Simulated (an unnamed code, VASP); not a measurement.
**MoS2 in two plane-wave programs**

Aim: how closely do two programs agree when they are given the same cell, functional and k mesh? The cell is taken from a series of runs on this material, whose earlier steps may have relaxed, scaled, displaced or heated it; both programs get it as it stands.

Main program and level: unnamed code; plane waves, with VASP 6.6.1 beside it; HSE06.

**1. The starting structure**

The cell holds 3 atoms: 1 Mo and 2 S. Its edges and angles: a = 3.185 Å, b = 3.185 Å, c = 29.500 Å, α = 90.0°, β = 90.0°, γ = 120.0°. Vacuum lies along c.

**2. The unnamed code: single point, HSE06**

The unnamed code runs on its default PAW (the set named soft_2) files.

With cell and atoms fixed, the geometry can't cause a difference; cores, projectors, grids and the points listed under the comparison can.

The input, input.yaml:

```yaml
crystal:
  lattice:
    - [3.1845368756, 0.0, 0.0]
    - [-1.5922684378, 2.7578898336, 0.0]
    - [0.0, 0.0, 29.5]
  atoms:
    - { symbol: Mo, position: [0.3333333333, 0.6666666667, 0.5] }
    - { symbol: S, position: [0.6666666667, 0.3333333333, 0.5529685483] }
    - { symbol: S, position: [0.6666666667, 0.3333333333, 0.4470314517] }
  periodic: [true, true, false]
kpoints:
  mp_grid: { grid: [9, 9, 1] }
  band_path:
    path: [[0.0, 0.0, 0.0], [0.5, 0.0, 0.0], [0.3333333333, 0.3333333333, 0.0]]
    npoints: 1
hamiltonian:
  xc: hse06
scf:
  occupations: { method: fixed }
  n_extra_bands: 5
  convergence: { dr2_threshold: 1.0e-10 }
output:
  eigenvalues: true
```

Run with:

```sh
> dft run input.yaml --threads 3 --pin off --max-ram 64512MiB --backend cuda --devices 1 --max-vram 24GiB --events-out ev --progress --plain --runs-dir out
```

Numbers of over 12 decimals in the logs are rounded to 6 here.

Output:

```text
scf.n_extra_bands = 5 over 13 filled bands (N_el = 26.0): the run solves 18 bands
GPUs: using 1 of 1 available (devices: 1).
Engine: dft, x86_64-unknown-linux-gnu
Pseudopotentials: kind: paw
Pseudopotential: Mo, paw, valence charge 14, recommended cutoff 420 eV (normal), Mo.paw
Pseudopotential: S, paw, valence charge 6, recommended cutoff 420 eV (normal), S.paw
Functional definition: HSE06
  parameter a = 0.25
  parameter omega = 0.11/bohr
  exchange = pbe_x - a*pbe_x_sr(omega) + a*exact_x_sr(omega)
  correlation = pbe_c
davidson cushion auto → on  (no smearing: the cushion is to keep the highest requested band from converging to the state above it; pin scf.eigensolver.cushion to override)
device memory: the entry about to start is reckoned to put 1.2 GiB on a device that reports 78.6 GiB free (of which the cap on the GPU budget leaves the run 24.0 GiB)
GPU FFT provider: cuFFT
GPU libraries: cuBLAS 13.8.2, cuFFT 12.4.0, cuSOLVER 12.3.4
Crystal: 3 atoms, lattice volume = 259.087 Å³
Basis set: ecut = 420 eV, 5127 PW (Γ)
Bands: 18, of which v1, the nominal top of the filled ones, is band 13 counted from 1 (12 counted from 0)
Symmetry: 12 space group operations
Space group: P-6m2 (ITA 187), of the structure as read, at distance tolerance 6.4e-5 Å
k-points: 12 of 81 (time reversal used)
Non-local potential: Mo, projectors of the file, l = 0: 3, l = 1: 2, l = 2: 2, l = 3: 1
Non-local potential: S, projectors of the file, l = 0: 2, l = 1: 2, l = 2: 2
PAW form: soft (Blöchl's): semilocal exchange-correlation on the pseudo side does not see the compensation charge
PAW frozen core: Mo, regenerated for the run's functional, and the local potential with it (the file was generated under x = pbe(κ = 0.804, μ = 0.219515), c = pbe(β = 0.066725))
PAW frozen core: S, regenerated for the run's functional, and the local potential with it (the file was generated under x = pbe(κ = 0.804, μ = 0.219515), c = pbe(β = 0.066725))
PAW one-centre angular grid: Mo, 590 points (default); XC on 64 Gauss nodes
PAW one-centre angular grid: S, 110 points (default); XC on 64 Gauss nodes
Initial density: superposition of atomic densities (neutral atoms: chi_scale 0, normalization atom), corrected by the library's trained network
Initial wavefunctions: pseudopotential atomic-orbital guess
GPU buffer pool allocated for 115200 grid points (all kernels)
GPU transforms: local potential and band sums: pruned to the plane-wave sphere, on 24×24×200
Functional: x = pbe(κ = 0.804, μ = 0.219515), c = pbe(β = 0.066725), warm-up for x = pbe(κ = 0.804, μ = 0.219515) + 0.25 (exact − pbe) at short range (hse, ω = 0.207870 Å⁻¹), c = pbe(β = 0.066725); HSE06 as pw.x's `hse` composes it (authors' and Libxc's form: `xc: wpbeh`)
SCF iter   1: F=—  HF=-6762.804199 eV  |F-HF|=—  |Δ(HF+E_count)|=         —  Δρ=2.51e-3  dr2=4.79e-3  ethr=1.77e-3  ⟨swp⟩=12.3  Hψ=1153  notcnv=0
preconditioner: auto → none  [insulator: Δε(μ)=1.652 eV  Ē_g=8.766 eV  n_scr=16 (ndim 8)  ℏωp=9.8 eV  f_vac=0.762]
SCF iter   2: F=—  HF=-6762.812004 eV  |F-HF|=—  |Δ(HF+E_count)|=   7.80e-3  Δρ=1.40e-3  dr2=3.39e-3  ethr=1.84e-5  ⟨swp⟩=6.0  Hψ=819  notcnv=0  defer=6
SCF iter   3: F=—  HF=-6762.815802 eV  |F-HF|=—  |Δ(HF+E_count)|=   3.80e-3  Δρ=1.46e-3  dr2=1.45e-2  ethr=1.30e-5  ⟨swp⟩=4.9  Hψ=661  notcnv=0  defer=4  recentre
iter 4 solved again at ethr=3.71e-7 eV; its pass at ethr=1.30e-5 eV (dr2=9.65e-5 eV) is discarded
SCF iter   4: F=-6762.814502 eV  HF=-6762.814393 eV  |F-HF|=1.09e-4  |Δ(HF+E_count)|=   1.41e-3  Δρ=3.09e-4  dr2=1.04e-4  ethr=3.71e-7  ⟨swp⟩=5.1  Hψ=1250  notcnv=0  defer=6
SCF 1 stopped early in 4 iterations: F = -6762.814502 eV  dr2 = 1.04e-4
  greatest PAW one-centre occupation: 0.998 electrons in one spin orbital (limit 2), on the Mo atom at site 0 (counted from 0), in its partial waves of l = 0
device memory: the entry about to start is reckoned to put 1.9 GiB (of the 1.9 GiB reckoned in all, the device holds 0.1 GiB already) on a device that reports 77.9 GiB free (of which the cap on the GPU budget leaves the run 23.9 GiB)
GPU FFT provider: cuFFT
GPU libraries: cuBLAS 13.8.2, cuFFT 12.4.0, cuSOLVER 12.3.4
Initial density: handed on by an earlier stage of this run
Initial wavefunctions: those handed on with the density
GPU buffer pool allocated for 115200 grid points (all kernels)
GPU transforms: local potential and band sums: pruned to the plane-wave sphere, on 24×24×200
Functional: x = pbe(κ = 0.804, μ = 0.219515) + 0.25 (exact − pbe) at short range (hse, ω = 0.207870 Å⁻¹), c = pbe(β = 0.066725); HSE06 as pw.x's `hse` composes it (authors' and Libxc's form: `xc: wpbeh`)
Exchange kernel: α = 0.2500, screened, ω = 0.2079 Å⁻¹, Wigner–Seitz truncation, v(0) = 1046.9239 eV·Å³, q-mesh 9×9×1, nearest image of the exchange supercell L = 28.66 Å, pair-density grid 15×15×128, without the augmentation charges, whose exchange is taken in its separable form by FFT convolution over the k-point mesh (sized by the pseudopotential files, 20×20×200 at the most), smooth part of the exact exchange by density-matrix convolution in up to 8.20 GiB of GPU memory as planned if the GPU has room (build and FFT work areas not counted)
Frozen-core exchange: fock
SCF iter   1: F=—  HF=-6765.835709 eV  |F-HF|=—  |Δ(HF+E_count)|=         —  Δρ=5.63e-3  dr2=1.72e-1  ethr=4.00e-6  ⟨swp⟩=11.4  Hψ=1123  notcnv=0
preconditioner: auto → none  [insulator: Δε(μ)=2.175 eV  Ē_g=10.245 eV  n_scr=16 (ndim 8)  ℏωp=9.8 eV  f_vac=0.763]
SCF iter   2: F=—  HF=-6765.882553 eV  |F-HF|=—  |Δ(HF+E_count)|=   4.68e-2  Δρ=7.72e-3  dr2=5.09e-1  ethr=4.00e-6  ⟨swp⟩=7.1  Hψ=1063  notcnv=0  defer=4  recentre
SCF iter   3: F=—  HF=-6765.805437 eV  |F-HF|=—  |Δ(HF+E_count)|=   7.71e-2  Δρ=1.77e-3  dr2=1.13e-2  ethr=4.00e-6  ⟨swp⟩=5.5  Hψ=930  notcnv=0
SCF iter   4: F=—  HF=-6765.810110 eV  |F-HF|=—  |Δ(HF+E_count)|=   4.67e-3  Δρ=8.06e-4  dr2=2.14e-3  ethr=4.00e-6  ⟨swp⟩=4.1  Hψ=710  notcnv=0  defer=2
SCF iter   5: F=—  HF=-6765.809677 eV  |F-HF|=—  |Δ(HF+E_count)|=   4.33e-4  Δρ=2.33e-4  dr2=1.27e-4  ethr=4.00e-6  ⟨swp⟩=3.5  Hψ=582  notcnv=0
SCF iter   6: F=—  HF=-6765.810033 eV  |F-HF|=—  |Δ(HF+E_count)|=   3.55e-4  Δρ=1.95e-4  dr2=2.59e-4  ethr=2.13e-7  ⟨swp⟩=5.1  Hψ=743  notcnv=0  defer=3
SCF iter   7: F=-6765.809989 eV  HF=-6765.809989 eV  |F-HF|=1.29e-7  |Δ(HF+E_count)|=   4.38e-5  Δρ=1.08e-5  dr2=9.11e-7  ethr=2.13e-7  ⟨swp⟩=3.6  Hψ=603  notcnv=0
SCF 2 stopped early in 7 iterations: F = -6765.809989 eV  dr2 = 9.11e-7
hybrid outer 1: dexx = +8.460e-3 eV, tail = 1.17e-5 eV
GPU FFT provider: cuFFT
GPU libraries: cuBLAS 13.8.2, cuFFT 12.4.0, cuSOLVER 12.3.4
GPU buffer pool allocated for 115200 grid points (all kernels)
GPU transforms: local potential and band sums: pruned to the plane-wave sphere, on 24×24×200
Exchange kernel: α = 0.2500, screened, ω = 0.2079 Å⁻¹, Wigner–Seitz truncation, v(0) = 1046.9239 eV·Å³, q-mesh 9×9×1, nearest image of the exchange supercell L = 28.66 Å, pair-density grid 15×15×128, without the augmentation charges, whose exchange is taken in its separable form by FFT convolution over the k-point mesh (sized by the pseudopotential files, 20×20×200 at the most), smooth part of the exact exchange by density-matrix convolution in up to 8.20 GiB of GPU memory as planned if the GPU has room (build and FFT work areas not counted)
Frozen-core exchange: fock
SCF iter   1: F=—  HF=-6765.809963 eV  |F-HF|=—  |Δ(HF+E_count)|=         —  Δρ=1.93e-5  dr2=4.64e-7  ethr=2.24e-7  ⟨swp⟩=3.8  Hψ=537  notcnv=0
preconditioner: auto → none  [insulator: Δε(μ)=2.128 eV  Ē_g=10.178 eV  n_scr=16 (ndim 8)  ℏωp=9.8 eV  f_vac=0.763]
iter 2 solved again at ethr=1.24e-10 eV; its pass at ethr=1.67e-9 eV (dr2=3.22e-8 eV) is discarded
SCF iter   2: F=—  HF=-6765.809963 eV  |F-HF|=—  |Δ(HF+E_count)|=   5.63e-8  Δρ=7.32e-6  dr2=5.60e-8  ethr=1.24e-10  ⟨swp⟩=3.9  Hψ=1214  notcnv=0  defer=6
SCF iter   3: F=—  HF=-6765.809963 eV  |F-HF|=—  |Δ(HF+E_count)|=   1.43e-7  Δρ=2.04e-6  dr2=8.01e-9  ethr=1.24e-10  ⟨swp⟩=5.2  Hψ=701  notcnv=0  defer=11
SCF iter   4: F=—  HF=-6765.809963 eV  |F-HF|=—  |Δ(HF+E_count)|=   2.38e-9  Δρ=4.06e-7  dr2=1.41e-9  ethr=2.18e-11  ⟨swp⟩=4.4  Hψ=604  notcnv=0  defer=8
SCF iter   5: F=—  HF=-6765.809963 eV  |F-HF|=—  |Δ(HF+E_count)|=   5.66e-9  Δρ=5.62e-7  dr2=6.85e-10  ethr=1.14e-12 (applied; sched 1.00e-12)  ⟨swp⟩=9.2  Hψ=877  notcnv=0
SCF iter   6: F=—  HF=-6765.809963 eV  |F-HF|=—  |Δ(HF+E_count)|=  1.95e-10  Δρ=5.47e-8  dr2=1.13e-10  ethr=1.00e-12  ⟨swp⟩=3.0  Hψ=565  notcnv=0
SCF iter   7: F=-6765.809963 eV  HF=-6765.809963 eV  |F-HF|=3.91e-11  |Δ(HF+E_count)|=  4.26e-10  Δρ=1.75e-7  dr2=5.23e-11  ethr=1.00e-12  ⟨swp⟩=7.8  Hψ=599  notcnv=0
SCF 3 converged in 7 iterations: F = -6765.809963 eV  dr2 = 5.23e-11
hybrid outer 2: dexx = +2.648e-7 eV, tail = 5.91e-9 eV, Δε = 1.05e-3 eV (about 2.48e-5 eV left of the loop's levels)
device memory: the entry about to start is reckoned to put 0.8 GiB on a device that reports 69.8 GiB free (of which the cap on the GPU budget leaves the run 24.0 GiB)
NSCF: frozen V_eff on 3 k-points
hybrid SCF converged: 2 outer / 14 inner (+4 warm-up), last move |dexx| = 2.65e-7 eV, tail = 5.91e-9 eV
Stability not checked: this state was not tested for a lower state beside it, because the functional holds exact exchange (a hybrid, or Hartree-Fock), whose exchange loop this test does not read (fock_operator; see scf.lower_state_search)
Free energy (F): -6765.809963 eV
Frozen-core exchange: fock
Harris-Foulkes:  -6765.809963 eV  (|F-HF|=3.91e-11)
Internal energy: -6765.809963 eV  (E = F + TS)
E sigma→0 (E₀):  -6765.809963 eV
Fermi energy:    -6.384114 eV
--- Per-component energies (eV) ---
  E_band       = -622.808262
  E_kinetic    = 652.557863
  E_local      = -43199.262700  (includes V_loc(G=0)·N_el)
  E_nonlocal   = 196.868287
  E_hartree    = 21162.082745
  E_xc         = -303.074063
  E_vxc        = -322.581372  (∫ρ·V_xc dr)
  E_exx        = -64.289277  (= α·E_x^exact, valence–valence)
  E_paw        = -4413.803277  (= ΣΔE_a)
  E_vpaw       = -145.977591  (= ΣTr[D̂ρ^β])
  E_aug_tail   = 0.000042  (compensation charges beyond the density's cutoff)
  E_ewald      = 19203.736359
  E_core_change = -0.625942  (= ΣΔE_core)
  E_smearing   = -0.000000  (= −TS)
  E_closure    = 0.000000  (closes the sum)
  Σ components = -6765.809963   (vs F -6765.809963, Δ=2.73e-12)
--- Band table (eV; the first three rows and the last of 12) ---
  k-point 0: bands = [... 9 lower, -8.4720, -8.0795, -8.0795, -6.4256, -2.8880, -2.8880, -2.6478, -2.6478, ... 1 higher]
  k-point 1: bands = [... 9 lower, -9.1946, -8.3892, -7.7026, -6.5521, -3.1232, -3.0787, -2.8703, -2.5499, ... 1 higher]
  k-point 2: bands = [... 9 lower, -9.0276, -8.6458, -7.8690, -7.0735, -3.5712, -3.2933, -2.8735, -1.8951, ... 1 higher]
  k-point 11: bands = [... 9 lower, -10.4797, -9.6654, -8.9246, -6.3841, -4.2566, -2.5207, -2.0530, -0.5212, ... 1 higher]
  the weakly bound empty levels are not read free of the cell's end (exact_exchange)
```

The job ended after 23 s (1 × NVIDIA H100 80GB HBM3 (shared by up to 3 runs) with 3 threads of AMD EPYC 7R13 (Zen 3), shared host).

[end of part 1 of 2]

[Lines on the potential files, build, host, timing and source positions are cut from VASP's logs without a mark.]

[Logs are printed without paths, hosts, clocks, repeated set-up lines and the standing remarks that a program may print on its own settings, such as how far it seeks lower states.]

[Hosts, paths, dates, database ids (printed as entryN), source tags and the programs' standing remarks are cut or masked in the printed files.]

[VASP runs that did not converge can be left out without a line of their own.]
